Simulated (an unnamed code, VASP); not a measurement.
# Cross-check of C (graphene 5 layers, ABC) between VASP and the unnamed code, part 2 of 2

Wanted: the spread between two codes on one cell, functional and k mesh. The structure shown is the start of the unnamed-code relaxation below; VASP solves that cell, so the two are compared at the walk's first step.

VASP 6.6.1 and the unnamed code.

So far: Set-up; the unnamed code: relaxation, PBE with D3(BJ).

### Step 3. VASP: single point, PBE with D3(BJ), start cell

Level of this step: PBE with D3(BJ); plane waves and PAW (C) (VASP).

The same cell, functional, mesh and smearing now go to VASP, with its own data sets.

Lines of VASP's logs that name or quote its potential files are left out.

Contents of INCAR:

```
SYSTEM = C
PREC = Accurate
ENCUT = 520
EDIFF = 1E-06
NELM = 120
ISMEAR = -1
SIGMA = 0.05
LREAL = .FALSE.
ALGO = Normal
GGA = PE
IVDW = 12
NBANDS = 30
LORBIT = 11
LWAVE = .FALSE.
LCHARG = .FALSE.
ISIF = 2
LDIPOL = .TRUE.
IDIPOL = 3
DIPOL = 0.5 0.5 0.5
LVHAR = .TRUE.
LASPH = .TRUE.
GGA_COMPAT = .FALSE.
NELMDL = -8
KPAR = 2
```

Contents of POSCAR:

```
C
1.0
    2.4670000000      0.0000000000      0.0000000000
   -1.2335000000      2.1364850000      0.0000000000
    0.0000000000      0.0000000000     57.8000000000
C
10
Direct
    0.6666667447      0.3333334894      0.3840830450
    0.3333332553      0.6666665106      0.3840830450
    0.0000000000      0.0000000000      0.4420415225
    0.6666667447      0.3333334894      0.4420415225
    0.3333332553      0.6666665106      0.5000000000
    0.0000000000      0.0000000000      0.5000000000
    0.6666667447      0.3333334894      0.5579584775
    0.3333332553      0.6666665106      0.5579584775
    0.0000000000      0.0000000000      0.6159169550
    0.6666667447      0.3333334894      0.6159169550
```

Contents of KPOINTS:

```
Automatic mesh
0
Gamma
18 18 1
0 0 0
```

PAW data sets: C (PBE family, release 64).

Launch:

```
$ mpirun -np 2 vasp_std
```

Numbers of over 12 decimals in the logs are rounded to 6 here.

The log of the run:

```text
[banner, memory and clock lines left out]
running    2 mpi-ranks, on    1 nodes
 distrk:  each k-point on    1 cores,    2 groups
 distr:  one band on    1 cores,    1 groups

 POSCAR found type information on POSCAR C
 POSCAR found :  1 types and      10 ions
 LDA part: xc-table for (Slater+PW92), standard interpolation
|                                                                             |
|           W    W    AA    RRRRR   N    N  II  N    N   GGGG   !!!           |
|           W    W   A  A   R    R  NN   N  II  NN   N  G    G  !!!           |
|           W    W  A    A  R    R  N N  N  II  N N  N  G       !!!           |
|           W WW W  AAAAAA  RRRRR   N  N N  II  N  N N  G  GGG   !            |
|           WW  WW  A    A  R   R   N   NN  II  N   NN  G    G                |
|           W    W  A    A  R    R  N    N  II  N    N   GGGG   !!!           |
|                                                                             |
|     One of the lattice vectors is very long (>50 A), but AMIN is rather     |
|     large. This can spoil convergence since charge sloshing might occur     |
|     along the long lattice vector. If problems with convergence are         |
|     observed, try to decrease AMIN to a smaller value (e.g. 0.01).          |
|     Note: This warning only applies if the self-consistency cycle is        |
|     used.                                                                   |
|                                                                             |

 POSCAR, INCAR and KPOINTS ok, starting setup
 FFT: planning ... GRIDC
 FFT: planning ... GRID_SOFT
 FFT: planning ... GRID
 WAVECAR not read
 entering main loop
       N       E                     dE             d eps       ncg     rms          rms(c)
DAV:   1     0.322261646345E+03    0.32226E+03   -0.16608E+04  2372   0.104E+03
DAV:   2    -0.557663730700E+02   -0.37803E+03   -0.34626E+03  3226   0.250E+02
DAV:   3    -0.971255122755E+02   -0.41359E+02   -0.41181E+02  2718   0.901E+01
DAV:   4    -0.980706583564E+02   -0.94515E+00   -0.94211E+00  2930   0.172E+01
DAV:   5    -0.980983584026E+02   -0.27700E-01   -0.27652E-01  3122   0.265E+00
DAV:   6    -0.980992753887E+02   -0.91699E-03   -0.91581E-03  3086   0.467E-01
DAV:   7    -0.980993061373E+02   -0.30749E-04   -0.30734E-04  3170   0.765E-02
DAV:   8    -0.980993075178E+02   -0.13806E-05   -0.13801E-05  2788   0.147E-02    0.141E+01
DAV:   9    -0.936210668197E+02    0.44782E+01   -0.43545E+00  2632   0.920E+00    0.825E+00
DAV:  10    -0.921450968040E+02    0.14760E+01   -0.54606E+00  2706   0.103E+01    0.209E+00
DAV:  11    -0.921453483635E+02   -0.25156E-03   -0.22039E-01  2714   0.202E+00    0.143E-01
DAV:  12    -0.921446132060E+02    0.73516E-03   -0.74984E-03  2984   0.408E-01    0.996E-02
DAV:  13    -0.921430364552E+02    0.15768E-02   -0.13452E-03  2738   0.170E-01    0.584E-02
DAV:  14    -0.921426204471E+02    0.41601E-03   -0.42024E-04  2766   0.942E-02    0.299E-02
[...]
DAV:  19    -0.921438491407E+02   -0.22756E-03   -0.11698E-05  2276   0.102E-02    0.284E-03
DAV:  20    -0.921438706724E+02   -0.21532E-04   -0.44191E-07  2006   0.322E-03    0.203E-03
DAV:  21    -0.921439123821E+02   -0.41710E-04   -0.13787E-06  2134   0.526E-03    0.959E-04
DAV:  22    -0.921439213272E+02   -0.89451E-05   -0.26492E-07  1846   0.213E-03    0.787E-04
DAV:  23    -0.921439261527E+02   -0.48254E-05   -0.45705E-08  1772   0.179E-03    0.389E-04
DAV:  24    -0.921439324915E+02   -0.63388E-05   -0.11973E-07  1762   0.134E-03    0.563E-04
DAV:  25    -0.921439335603E+02   -0.10688E-05   -0.15733E-08  1758   0.924E-04    0.172E-04
DAV:  26    -0.921439344416E+02   -0.88131E-06   -0.18082E-08  1616   0.896E-04
   1 F= -.93558834E+02 E0= -.93558383E+02  d E =-.901698E-03
```

Parts of OUTCAR (step 3):

```text
ion  position               nearest neighbor table
   1  0.667  0.333  0.384-   2 1.42   2 1.42   2 1.42
   2  0.333  0.667  0.384-   1 1.42   1 1.42   1 1.42
   3  0.000  0.000  0.442-   4 1.42   4 1.42   4 1.42
   4  0.667  0.333  0.442-   3 1.42   3 1.42   3 1.42
   5  0.333  0.667  0.500-   6 1.42   6 1.42   6 1.42
   6  0.000  0.000  0.500-   5 1.42   5 1.42   5 1.42
   7  0.667  0.333  0.558-   8 1.42   8 1.42   8 1.42
   8  0.333  0.667  0.558-   7 1.42   7 1.42   7 1.42
   9  0.000  0.000  0.616-  10 1.42  10 1.42  10 1.42
  10  0.667  0.333  0.616-   9 1.42   9 1.42   9 1.42

  LATTYP: Found a hexagonal cell.
 ALAT       =     2.4670000000
 C/A-ratio  =    23.4292663154

 Subroutine GETGRP returns: Found 12 space group operations
 (whereof  6 operations were pure point group operations)

The static configuration has the point symmetry C_3v.
 The point group associated with its full space group is D_3d.

 Found     37 irreducible k-points:

   k-points           NKPTS =     37   k-points in BZ     NKDIM =     37   number of bands    NBANDS=     30

   dimension x,y,z NGX =    18 NGY =   18 NGZ =  432
   dimension x,y,z NGXF=    36 NGYF=   36 NGZF=  864

   ENCUT  =  520.0 eV  38.22 Ry    6.18 a.u.   4.59  4.59107.47*2*pi/ulx,y,z

   NELECT =      40.0000    total number of electrons

 k-points in reciprocal lattice and weights: Automatic mesh
   0.00000000  0.00000000  0.00000000       0.003
   0.05555556  0.00000000  0.00000000       0.019
   0.11111111  0.00000000  0.00000000       0.019
   0.16666667  0.00000000  0.00000000       0.019
   0.22222222  0.00000000  0.00000000       0.019
   0.27777778  0.00000000  0.00000000       0.019
   0.33333333  0.00000000  0.00000000       0.019
   0.38888889  0.00000000  0.00000000       0.019
   0.44444444  0.00000000  0.00000000       0.019
[...]
0.33333333  0.27777778  0.00000000       0.037
   0.33333333  0.33333333  0.00000000       0.006

 dipolmoment           0.000000      0.000000      0.000000 electrons x Angstroem

 average (electrostatic) potential at core
       1 -57.1182       2 -57.1003       3 -57.1113       4 -57.1106       5 -57.1114
       6 -57.1114       7 -57.1106       8 -57.1113       9 -57.1003      10 -57.1182

 E-fermi :  -1.6834

 k-point     1 :       0.0000    0.0000    0.0000
  band No.  band energies     occupation
    ...
     16      -4.7108      2.00000
     17      -4.7062      2.00000
     18      -4.7062      2.00000
     19      -4.7042      2.00000
     20      -4.7042      2.00000
     21       1.8887      0.00000
     22       1.9264      0.00000
     23       2.5655      0.00000
     24       2.6458      0.00000
     25       2.7619      0.00000
    ...

 k-point     2 :       0.0556    0.0000    0.0000
  band No.  band energies     occupation
    ...
     16      -4.8794      2.00000
     17      -4.8738      2.00000
     18      -4.8669      2.00000
     19      -4.8611      2.00000
     20      -4.8581      2.00000
     21       1.9866      0.00000
     22       2.0248      0.00000
     23       2.6672      0.00000
     24       2.7474      0.00000
     25       2.8626      0.00000
    ...

 k-point     3 :       0.1111    0.0000    0.0000
  band No.  band energies     occupation
    ...
     16      -5.2983      2.00000
     17      -5.2909      2.00000
     18      -5.2817      2.00000
     19      -5.2736      2.00000
     20      -5.2690      2.00000
     21       2.2803      0.00000
     22       2.3200      0.00000
     23       2.9720      0.00000
     24       3.0520      0.00000
     25       3.1647      0.00000
    ...

 Edisp (eV)   -1.41490

  Total      -0.17854    -0.17854     0.08148     0.00000     0.00000    -0.00000
  in kB      -0.93894    -0.93894     0.42853     0.00000     0.00000    -0.00000
  external pressure =       -0.48 kB  Pullay stress =        0.00 kB

  energy-cutoff  :      520.00
  volume of cell :      304.65
      direct lattice vectors                 reciprocal lattice vectors
     2.467000000  0.000000000  0.000000000     0.405350628  0.234029258  0.000000000
    -1.233500000  2.136485000  0.000000000     0.000000000  0.468058517  0.000000000
     0.000000000  0.000000000 57.800000000     0.000000000  0.000000000  0.017301038

 POSITION                                       TOTAL-FORCE (eV/Angst)
 -----------------------------------------------------------------------------------
      1.23350      0.71216     22.20000        -0.000000     -0.000000      0.002960
     -0.00000      1.42432     22.20000        -0.000000      0.000000     -0.015685
      0.00000      0.00000     25.55000         0.000000      0.000000      0.021317
      1.23350      0.71216     25.55000        -0.000000     -0.000000     -0.016712
     -0.00000      1.42432     28.90000         0.000000     -0.000000      0.019204
      0.00000      0.00000     28.90000        -0.000000      0.000000     -0.019204
      1.23350      0.71216     32.25000         0.000000      0.000000      0.016712
     -0.00000      1.42432     32.25000        -0.000000     -0.000000     -0.021317
      0.00000      0.00000     35.60000         0.000000     -0.000000      0.015685
      1.23350      0.71216     35.60000         0.000000      0.000000     -0.002960
 -----------------------------------------------------------------------------------
    total drift:                                0.000000     -0.000063     -0.000037

  FREE ENERGIE OF THE ION-ELECTRON SYSTEM (eV)
  ---------------------------------------------------
  free  energy   TOTEN  =       -93.5588338030 eV

  energy  without entropy=      -93.5579321047  energy(sigma->0) =      -93.55838295

 vacuum level on the upper side and lower side of the slab         2.603         2.603

 total charge
# of ion       s       p       d       tot
------------------------------------------
    1        0.863   1.784   0.000   2.647
    2        0.862   1.786   0.000   2.649
    3        0.863   1.786   0.000   2.648
    4        0.863   1.786   0.000   2.648
    5        0.863   1.786   0.000   2.648
    6        0.863   1.786   0.000   2.648
    7        0.863   1.786   0.000   2.648
    8        0.863   1.786   0.000   2.648
    9        0.862   1.786   0.000   2.649
   10        0.863   1.784   0.000   2.647
--------------------------------------------------
tot          8.627  17.855   0.000  26.482

[... 3 further parts left out ...]
```

Dispersion corrections of this kind ignore metallic screening and tend to overbind metals.

### Step 4. Differences

Known differences besides the potentials themselves: the unnamed code cuts the interaction across the vacuum, VASP repeats the sheet with a dipole correction (LDIPOL); the cutoff is 420 eV in the unnamed code and 520 eV in VASP. Total energies have different zeros and are not compared.

Where the cell holds vacuum, a pressure given here is an average over it and none of the material.

### Step 5. Outcome

```yaml
r_m_s_force_difference_single_point_pbe_with_d3_bj_start_cell: 0.14 meV/Å
```

In words: The r.m.s. force difference is 0.14 meV/Å (single point, PBE with D3(BJ), start cell), within the 12 meV/Å picked in this series as the mark of a large difference. 1 further pair of this series is not shown here. How closely two codes agree says nothing of how well the functional describes the real material.

[Lines on the potential files, build, host, timing and source positions are cut from VASP's logs without a mark.]

[Logs are printed without paths, hosts, clocks, repeated set-up lines and the standing remarks that a program may print on its own settings, such as how far it seeks lower states.]

[Hosts, paths, dates, database ids (printed as entryN), source tags and the programs' standing remarks are cut or masked in the printed files.]

[VASP runs that did not converge can be left out without a line of their own.]
